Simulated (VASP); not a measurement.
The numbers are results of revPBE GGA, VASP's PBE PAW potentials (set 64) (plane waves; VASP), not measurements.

A VASP calculation is set up with these files.

### KPOINTS
```
Automatic mesh
0
gamma
 11 11 11
```

INCAR:
```
ALGO  =  Normal
EDIFF  =  1E-7
ENCUT  =  520
GGA  =  RE
ISIF  =  2
ISMEAR  =  -5
LASPH  =  .True.
LCHARG  =  .True.
LMAXMIX  =  6
LORBIT  =  11
LREAL  =  .False.
LWAVE  =  .False.
NEDOS  =  601
NELM  =  100
PREC  =  Accurate
SYSTEM  =  HgSe
```

POSCAR:
```
HgSe
1
    0.0000000000     3.1680842503     3.1680842503
    3.1680842503     0.0000000000     3.1680842503
    3.1680842503     3.1680842503     0.0000000000
Hg Se
1 1
Direct
  0.0000000000   0.0000000000   0.0000000000
  0.2500000000   0.2500000000   0.2500000000
```

POTCAR, in this order: Hg Se (PBE.64 set). Program: vasp_std.

### Question
What will the output report for the number of irreducible k-points (NKPTS), largest plane-wave count, number of space-group operations, FFT grid (NGX, NGY, NGZ)?

### Answer

```
Item                                           Value
--------------------------------------  ------------
number of irreducible k-points (NKPTS)            56
largest plane-wave count                        1735
number of space-group operations                  24
FFT grid (NGX, NGY, NGZ)                36 × 36 × 36
```

The compound is HgSe in the zinc blende structure. It was relaxed first, which changed the volume by +13 %.
